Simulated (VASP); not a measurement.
Wanted: the native input for a VASP 6.6.1 run.

* Task: single point
* Functional: PBE
* Potentials or basis: VASP PAW PBE potentials, release 64 (Zn, Ag, S)
* Cutoff: 520 eV
* k mesh: 6 × 6 × 6
* Occupations: gaussian, width 0.1 eV
* Spin: collinear spin, typed start
* Starting moments: [0.0, 1.0, 1.0, 0.0, 0.0] μB
* Dipole correction: no
* Further INCAR settings: ALGO = Normal; EDIFF = 1e-07; NBANDS = 35

The structure of ZnAg2S2 lies in POSCAR:

```
ZnAg2S2
1.0
   -2.1859999700      2.1859999700      5.1697920300
    2.1859999700     -2.1859999700      5.1697920300
    2.1859999700      2.1859999700     -5.1697920300
Zn Ag S
1 2 2
Direct
    0.0000000000      0.0000000000      0.0000000000
    0.3750000000      0.3750000000      0.0000000000
    0.6250000000      0.6250000000      0.0000000000
    0.7500000000      0.2500000000      0.5000000000
    0.2500000000      0.7500000000      0.5000000000
```

The cell was built by a generator and needn't be a form met in nature.

The cell isn't the ideal one: species swapped into the SmSi2Os2 type (I4/mmm, No. 139).

One way to write it, as run:

INCAR

```
PREC     = Accurate       # precision mode
ENCUT    = 520            # plane-wave cutoff, eV
EDIFF    = 1E-7           # SCF threshold, eV
ISMEAR   = 0              # smearing method
SIGMA    = 0.1            # smearing width, eV
LREAL    = False          # projectors in reciprocal space
LASPH    = True           # aspherical terms in the spheres
NELM     = 150            # most SCF steps
ALGO     = Normal         # electronic algorithm
ISIF     = 2              # what is computed and relaxed
LWAVE    = False          # write WAVECAR
LCHARG   = False          # write CHGCAR
ISPIN    = 2              # spin polarisation
MAGMOM   = 0 1 1 0 0      # initial moments
LORBIT   = 11             # projections on sites
LMAXMIX  = 4              # l up to which the mixer works
GGA      = PE             # functional
NBANDS   = 35             # bands
```

KPOINTS

```
Automatic mesh
0
Gamma
  6 6 6
```

Potentials or basis: VASP PAW PBE potentials, release 64 (Zn, Ag, S).

The run is started by

```console
$ cat potpaw_PBE.64/Zn/POTCAR potpaw_PBE.64/Ag/POTCAR potpaw_PBE.64/S/POTCAR > POTCAR
$ mpirun -np 1 vasp_std > vasp.out
```

Results of the run:

The pressure is 4.1 GPa. The largest force is 0.999 eV/Å. The band gap on the k mesh is none (metal or under the smearing width). The net moment is 0.00 μB per cell and the valence electrons inside the program's atomic spheres are Zn 10.53; Ag 9.88; S 3.61.

Run time: 4.6 min on 1 thread of Intel(R) Xeon(R) Platinum 8488C (Sapphire Rapids), on a shared host, peak memory 0.5 GiB.
